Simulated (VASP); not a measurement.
Rb2NaBiF6: single point with revPBE

Rb2NaBiF6, a slab with vacuum:

```
Bi Rb Na F
1.0
    -6.27337    0.00000    0.00000
    -3.15643    5.44840    0.00000
     0.00000    0.00000  -13.05429
Bi Rb Na F
1 2 1 6
Cartesian
  -8.1545 4.7893 -11.3881
  -5.0912 3.3257 -9.9642
  -1.9537 1.2874 -12.4455
  -1.8691 1.5610 -8.3830
  -7.1773 3.6954 -12.7930
  -3.4779 0.2859 -9.6993
  -0.4706 0.1115 -9.3613
  -3.6701 4.1942 -12.3321
  -2.1264 3.0943 -9.8427
  -5.2137 1.3107 -12.3207
```

The cell was built by a generator and needn't be a form met in nature.

```yaml
Program: VASP 6.6.1
Task: single point
Functional: revPBE
Potentials_or_basis: VASP PAW PBE potentials, release 64 (Bi_d, Rb_sv, Na_pv, F)
Cutoff: 520 eV
k_mesh: 3 × 3 × 1
Occupations: fermi-dirac, width 0.05 eV
Spin: collinear spin, zero start
Starting_moments: "[0.0, 0.0, 0.0, 0.0, 0.0, 0.0, 0.0, 0.0, 0.0, 0.0] μB"
Dipole_correction: no
Further_INCAR_settings: ALGO = Normal; EDIFF = 1e-06; NBANDS = 56
```

```json
{
  "Largest force": "3.634 eV/Å",
  "Band gap on the k mesh": "3.40 eV, indirect (least direct gap 3.76 eV)",
  "Net moment": "0.00 μB per cell",
  "Valence electrons inside the program's atomic spheres": "Bi 12.56; Rb 7.32, 7.31; Na 6.02; F 6.11, 6.07, 6.09, 6.10, 6.08"
}
```

Forces in eV/Å, atoms in the order of the input:
```
Bi  -0.894  1.975  2.916
Rb   0.130 -0.272  0.009
Rb  -0.080 -0.316 -0.041
Na  -0.120 -0.689 -0.624
F    1.297 -0.843 -1.593
F    0.206  0.131  0.037
F    0.125  0.327 -0.071
F   -0.860 -0.217 -0.335
F    0.158 -0.350 -0.060
F    0.039  0.255 -0.238
```

Levels at points of the mesh, in eV from the valence-band top:
Spin up:
```csv
k point,band 37,band 38,band 39,band 40,band 41,band 42,band 43,band 44,band 45,band 46
"(0.00, 0.00, 0.00)",-1.17,-1.11,-0.77,-0.52,-0.36,3.40,4.57,4.85,5.55,5.92
```
Spin down:
```tsv
k point	band 38	band 39	band 40	band 41	band 42	band 43	band 44	band 45
(0.00, 0.00, 0.00)	-1.11	-0.77	-0.52	-0.36	3.40	4.57	4.85	5.55
```

Wall time 8.8 min on 1 thread of Intel(R) Xeon(R) Platinum 8488C (Sapphire Rapids) (shared host), peak memory 0.79 GiB.

Caveat: the PAW data sets were made with another functional, which shifts forces and pressure a little; spin-orbit coupling is left out, which as a rule narrows the gap of such compounds by several tenths of an eV. A hybrid or GW would open this gap; revPBE tends to underestimate it.
